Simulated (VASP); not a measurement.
These are PBEsol GGA, VASP's PBE PAW potentials (set 64) (plane waves; VASP 6.6.1) values and carry that method's errors.

VASP input:

### POSCAR
```
K2S
1
    0.0000000000     3.6674286000     3.6674286000
    3.6674286000     0.0000000000     3.6674286000
    3.6674286000     3.6674286000     0.0000000000
K S
2 1
Direct
  0.2500000000   0.2500000000   0.2500000000
  0.7500000000   0.7500000000   0.7500000000
  0.0000000000   0.0000000000   0.0000000000
```

**KPOINTS**
```
K-points
0
G
5 5 5
```

### INCAR
```
# general
SYSTEM = K2S
PREC   = Accurate
ENCUT  = 400
LREAL  = .FALSE.
LASPH  = .TRUE.

# electronic loop
EDIFF  = 1E-6
NELM   = 100
ALGO   = Normal

# smearing
ISMEAR = 0
SIGMA  = 0.05

# functional
GGA    = PS

# ions
IBRION = 2
NSW    = 60
ISIF   = 3
EDIFFG = -0.02

# output
LWAVE  = .FALSE.
LCHARG = .FALSE.
```

POTCAR, in this order: K_sv S (PBE.64 set). Program: vasp_std.

Output

File OUTCAR:
```
 ion  position               nearest neighbor table
   1  0.250  0.250  0.250-   3 3.18   3 3.18   3 3.18   3 3.18   2 3.67   2 3.67   2 3.67   2 3.67
                             2 3.67   2 3.67
   2  0.750  0.750  0.750-   3 3.18   3 3.18   3 3.18   3 3.18   1 3.67   1 3.67   1 3.67   1 3.67
                             1 3.67   1 3.67
   3  0.000  0.000  0.000-   2 3.18   2 3.18   2 3.18   1 3.18   2 3.18   1 3.18   1 3.18   1 3.18
  LATTYP: Found a face centered cubic cell.
 ALAT       =     7.3348572000
 Subroutine PRICEL returns:
 Original cell was already a primitive cell.
 Subroutine GETGRP returns: Found 48 space group operations
The static configuration has the point symmetry O_h .
The dynamic configuration has the point symmetry O_h .
 Subroutine INISYM returns: Found 48 space group operations
 Subroutine IBZKPT returns following result:
 Found     10 irreducible k-points:

 Following reciprocal coordinates:
            Coordinates               Weight
  0.000000  0.000000  0.000000      1.000000
  0.200000  0.000000  0.000000      8.000000
  0.400000  0.000000  0.000000      8.000000
  0.200000  0.200000  0.000000      6.000000
  0.400000  0.200000  0.000000     24.000000
 -0.400000  0.200000  0.000000     24.000000
 -0.200000  0.200000  0.000000     12.000000
  0.400000  0.400000  0.000000      6.000000
 -0.400000  0.400000  0.000000     12.000000
 -0.400000  0.400000  0.200000     24.000000
   k-points           NKPTS =     10   k-points in BZ     NKDIM =     10   number of bands    NBANDS=     16
   number of dos      NEDOS =    301   number of ions     NIONS =      3
   total plane-waves  NPLWV =  46656
   dimension x,y,z NGX =    36 NGY =   36 NGZ =   36
   dimension x,y,z NGXF=    72 NGYF=   72 NGZF=   72
   ions per type =               2   1
   PREC   = accura    normal or accurate (medium, high low for compatibility)
   ISTART =      0    job   : 0-new  1-cont  2-samecut
   ICHARG =      2    charge: 1-file 2-atom 10-const
   ISPIN  =      1    spin polarized calculation?
   LNONCOLLINEAR =      F non collinear calculations
...
```

File OSZICAR:
```
       N       E                     dE             d eps       ncg     rms          rms(c)
DAV:   1     0.131736657356E+03    0.13174E+03   -0.99229E+03   320   0.107E+03
DAV:   2    -0.120324128897E+01   -0.13294E+03   -0.13235E+03   368   0.305E+02
DAV:   3    -0.109977244885E+02   -0.97945E+01   -0.97784E+01   592   0.647E+01
DAV:   4    -0.111891396344E+02   -0.19142E+00   -0.19139E+00   432   0.864E+00
DAV:   5    -0.111971019958E+02   -0.79624E-02   -0.79623E-02   536   0.119E+00    0.531E+00
DAV:   6    -0.993743714995E+01    0.12597E+01   -0.38832E+00   368   0.876E+00    0.484E+00
DAV:   7    -0.985790035628E+01    0.79537E-01   -0.96188E-01   416   0.376E+00    0.360E+00
DAV:   8    -0.987152791939E+01   -0.13628E-01   -0.25245E-01   368   0.231E+00    0.802E-01
DAV:   9    -0.985987177286E+01    0.11656E-01   -0.79352E-02   384   0.972E-01    0.481E-01
DAV:  10    -0.986344369217E+01   -0.35719E-02   -0.64901E-03   352   0.395E-01    0.109E-01
DAV:  11    -0.986352555378E+01   -0.81862E-04   -0.13910E-03   488   0.134E-01    0.860E-02
DAV:  12    -0.986374059286E+01   -0.21504E-03   -0.45145E-04   352   0.879E-02    0.355E-02
DAV:  13    -0.986374624884E+01   -0.56560E-05   -0.21632E-05   440   0.185E-02    0.613E-03
DAV:  14    -0.986374563529E+01    0.61356E-06   -0.11156E-05   312   0.119E-02    0.753E-03
DAV:  15    -0.986374546929E+01    0.16600E-06   -0.14644E-06   312   0.552E-03
   1 F= -.98637455E+01 E0= -.98637455E+01  d E =-.986375E+01
```

OUTCAR:
```
------------------------ aborting loop because EDIFF is reached ----------------------------------------
  FORCE on cell =-STRESS in cart. coord.  units (eV):
  Direction    XX          YY          ZZ          XY          YZ          ZX
  --------------------------------------------------------------------------------------
  Total        0.0533678      0.0533678      0.0533678      0.0000000      0.0000000     -0.0000000
  in kB        0.8667118      0.8667118      0.8667118      0.0000000      0.0000000     -0.0000000
  external PRESSURE =       0.8667118 kB  Pullay stress =       0.0000000 kB
  volume of cell :       98.65
      direct lattice vectors                 reciprocal lattice vectors
     0.000000000  3.667428600  3.667428600    -0.136335306  0.136335306  0.136335306
     3.667428600  0.000000000  3.667428600     0.136335306 -0.136335306  0.136335306
     3.667428600  3.667428600  0.000000000     0.136335306  0.136335306 -0.136335306
  FREE ENERGIE OF THE ION-ELECTRON SYSTEM (eV)
  ---------------------------------------------------
  free  energy   TOTEN  =        -9.8637454693 eV

  energy  without entropy=       -9.8637454693  energy(sigma->0) =       -9.86374547

 reached required accuracy - stopping structural energy minimisation
```
(Selected blocks of OUTCAR.)

OUTCAR:
```
 val. band max:       -0.3645270505   @ k =  -0.4000   0.4000   0.0000

 cond. band min:       1.9943004001   @ k =   0.0000   0.0000   0.0000


 Fermi energy:        -0.0690435719

 k-point     1 :       0.0000    0.0000    0.0000
  band No.  band energies     occupation
      1     -29.3313      2.00000
      2     -29.2364      2.00000
      3     -13.0034      2.00000
      4     -13.0034      2.00000
      5     -13.0034      2.00000
      6     -12.7396      2.00000
      7     -12.7396      2.00000
      8     -12.7396      2.00000
      9      -9.9684      2.00000
     10      -0.5802      2.00000
     11      -0.5802      2.00000
     12      -0.5802      2.00000
     13       1.9943      0.00000
     14       5.0626      0.00000
     15       5.0626      0.00000
     16       7.1951      0.00000

 k-point     2 :       0.2000    0.0000    0.0000
  band No.  band energies     occupation
      1     -29.3218      2.00000
      2     -29.2450      2.00000
      3     -12.9960      2.00000
      4     -12.9816      2.00000
      5     -12.9816      2.00000
      6     -12.8089      2.00000
      7     -12.7681      2.00000
      8     -12.7681      2.00000
      9      -9.8818      2.00000
     10      -0.8123      2.00000
     11      -0.5301      2.00000
     12      -0.5301      2.00000
     13       2.7621      0.00000
     14       5.1371      0.00000
     15       5.1371      0.00000
     16       6.4240      0.00000

 k-point     3 :       0.4000    0.0000    0.0000
  band No.  band energies     occupation
      1     -29.2974      2.00000
      2     -29.2681      2.00000
      3     -13.0007      2.00000
      4     -12.9214      2.00000
      5     -12.9214      2.00000
      6     -12.8951      2.00000
      7     -12.8392      2.00000
      8     -12.8392      2.00000
      9      -9.7540      2.00000
     10      -0.9901      2.00000
     11      -0.4480      2.00000
     12      -0.4480      2.00000
     13       3.9507      0.00000
...
```

The compound is K2S in the antifluorite structure. It was relaxed first. The start is the result of an earlier pass.
